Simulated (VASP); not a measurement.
# MnSi₃₁C₃₂: excited state by fixed occupations

MnSi₃₁C₃₂, defect, 64 atoms in the cell. PBE, excited states by fixed occupations; PAW potentials Si, C, Mn_pv (PBE set).

Electron moved: highest filled to lowest empty minority-spin level, shared evenly among levels of one energy; Spin moment (muB): 3.

## Input

INCAR.step1:
```
  PREC = Normal
  ENCUT = 400
  EDIFF = 1E-6
  NELM = 200
  ALGO = Normal
  ISMEAR = 0
  SIGMA = 0.01
  LREAL = Auto
  LASPH = True
  LMAXMIX = 4
  LORBIT = 11
  LWAVE = True
  LCHARG = False
  GGA = PE
  ISYM = 0
  ISPIN = 2
  MAGMOM = 0.0469 0.0469 0.0469 0.0469 0.0469 0.0469 0.0469 0.0469 0.0469 0.0469 0.0469 0.0469 0.0469 0.0469 0.0469 0.0469 0.0469 0.0469 0.0469 0.0469 0.0469 0.0469 0.0469 0.0469 0.0469 0.0469 0.0469 0.0469 0.0469 0.0469 0.0469 0.0469 0.0469 0.0469 0.0469 0.0469 0.0469 0.0469 0.0469 0.0469 0.0469 0.0469 0.0469 0.0469 0.0469 0.0469 0.0469 0.0469 0.0469 0.0469 0.0469 0.0469 0.0469 0.0469 0.0469 0.0469 0.0469 0.0469 0.0469 0.0469 0.0469 0.0469 0.0469 0.0469
  NBANDS = 156
  IBRION = 2
  NSW = 80
  EDIFFG = -0.01
  NUPDOWN = 3
```

INCAR.step2, as INCAR.step1 but for:
```
- EDIFF = 1E-6
- ALGO = Normal
- ISMEAR = 0
- IBRION = 2
- NSW = 80
- EDIFFG = -0.01
- NUPDOWN = 3
+ EDIFF = 1E-5
+ ALGO = All
+ ISMEAR = -2
+ ISTART = 1
+ LDIAG = False
+ FERWE = 134*1 22*0
+ FERDO = 130*1 1*0 1*1 24*0
```

INCAR.step3, as INCAR.step2 but for:
```
+ IBRION = 2
+ NSW = 40
+ EDIFFG = -0.03
+ POTIM = 0.2
```

INCAR.step4, as INCAR.step3 but for:
```
- EDIFF = 1E-5
- ALGO = All
- ISMEAR = -2
- LWAVE = True
- ISTART = 1
- LDIAG = False
- IBRION = 2
- NSW = 40
- EDIFFG = -0.03
- POTIM = 0.2
- FERWE = 134*1 22*0
- FERDO = 130*1 1*0 1*1 24*0
+ EDIFF = 1E-6
+ ALGO = Normal
+ ISMEAR = 0
+ LWAVE = False
+ NUPDOWN = 3
```

KPOINTS:
```
k-points
0
Gamma
  1 1 1
```

POSCAR.step1:
```
MnSi31C32
1.0
    8.7600000000      0.0000000000      0.0000000000
    0.0000000000      8.7600000000      0.0000000000
    0.0000000000      0.0000000000      8.7600000000
Si C Mn
31 32 1
Direct
   -0.0016144200      0.2498978300      0.2490293500
    0.2510865800     -0.0000347500      0.2519015300
    0.2508394000      0.2509538100      0.0002633100
    0.0002382100      0.0007457500      0.5010532700
   -0.0008111500      0.2505619600      0.7529921100
    0.2498976100     -0.0002917200      0.7492095100
    0.2483463900      0.2513571800      0.5000696000
    0.0003420400      0.5021059800      0.0028643700
   -0.0010143200      0.7512038300      0.2507121500
    0.2504561600      0.5005479200      0.2499754100
    0.2518165300      0.7507039400      0.0003961500
    0.0014262800      0.5010263500      0.5005283000
    0.0003762000      0.7520073700      0.7505848200
    0.2499006600      0.4990247200      0.7496105000
    0.2488049100      0.7501260900      0.5002966200
    0.4976622000      0.0000241100      0.0007441900
    0.5001932500      0.2489133000      0.2514514000
    0.7492080600     -0.0013992600      0.2487692100
    0.7499863100      0.2511248700      0.0013333100
    0.5002420800     -0.0013600500      0.4992526400
    0.4989774300      0.2497984800      0.7479767400
    0.7501287100      0.0007380600      0.7498314300
    0.7505267000      0.2489298500      0.4983405700
    0.4992739500      0.5013219800      0.0011768300
    0.4994795000      0.7513751500      0.2496300400
    0.7517267900      0.5005517800      0.2494848700
    0.7509086100      0.7491163400     -0.0010676400
    0.4983441100      0.5002951900      0.4999393200
    0.4999119700      0.7495321300      0.7516414200
    0.7495164300      0.4991741900      0.7514225000
    0.7516224700      0.7503868300      0.4980136700
    0.1243154000      0.1256996600      0.1250202300
    0.1267740600      0.3734396000      0.3757744100
    0.3742842100      0.1265103200      0.3749142500
    0.3761765400      0.3742608100      0.1233909800
    0.1237324400      0.1243074200      0.6238301200
    0.1263703900      0.3765284400      0.8753117000
    0.3738194100      0.1248648700      0.8742169200
    0.3766599000      0.3753606700      0.6255587200
    0.1245437400      0.6227039700      0.1241197100
    0.1237253100      0.8754226700      0.3751102100
    0.3740849000      0.6245563800      0.3767882200
    0.3739048600      0.8739521100      0.1247393400
    0.1242019000      0.6245105600      0.6256066800
    0.1269774200      0.8729686100      0.8749791700
    0.3750473000      0.6249041900      0.8747864000
    0.3746114500      0.8761463400      0.6244690200
    0.6248546600      0.1249998700      0.1251227100
    0.6248049500      0.3761406900      0.3749900900
    0.8751987000      0.1249412600      0.3738549900
    0.8740525500      0.3738013600      0.1252199200
    0.6241855100      0.1237883700      0.6252718100
    0.6255993500      0.3729899400      0.8769288500
    0.8750368500      0.1248799500      0.8762177800
    0.8750796900      0.3743106600      0.6275052200
    0.6237735200      0.6248885600      0.1259671200
    0.6237789400      0.8748835300      0.3754412800
    0.8777416100      0.6239808300      0.3749455900
    0.8757519500      0.8750925200      0.1236268900
    0.6254659000      0.6251227700      0.6255087100
    0.6262916300      0.8761566200      0.8754654800
    0.8753545500      0.6237460400      0.8748466700
    0.8752515100      0.8745422200      0.6251114300
   -0.0009421500      0.0017515100      0.0024567100
```

Commands (each step's output is kept before the next begins):
```
cat potpaw_PBE.64/Si/POTCAR potpaw_PBE.64/C/POTCAR potpaw_PBE.64/Mn_pv/POTCAR > POTCAR
cp INCAR.step1 INCAR
cp POSCAR.step1 POSCAR
mpirun -np 4 vasp_gam > vasp.out
cp CONTCAR POSCAR
cp INCAR.step2 INCAR
mpirun -np 4 vasp_gam > vasp.out
cp INCAR.step3 INCAR
mpirun -np 4 vasp_gam > vasp.out
cp CONTCAR POSCAR
rm WAVECAR CHG
cp INCAR.step4 INCAR
mpirun -np 4 vasp_gam > vasp.out
```

## Result

- Vertical excitation (eV): 1.41
- Zero-phonon line (eV): 1.35
- Vertical emission (eV): 1.29

Limits: The levels moved can belong to the host crystal rather than to the defect; other total spins weren't compared; the defect repeats every 8.8 Å, so neighbours still act on it; the other spin has levels only 0.2 eV apart, so lower excitations exist.

VASP 6.6.1 took 2092 s on 4 cores (Intel Xeon Platinum 8259CL @ 2.50GHz (Skylake/Cascade Lake)), a shared host.
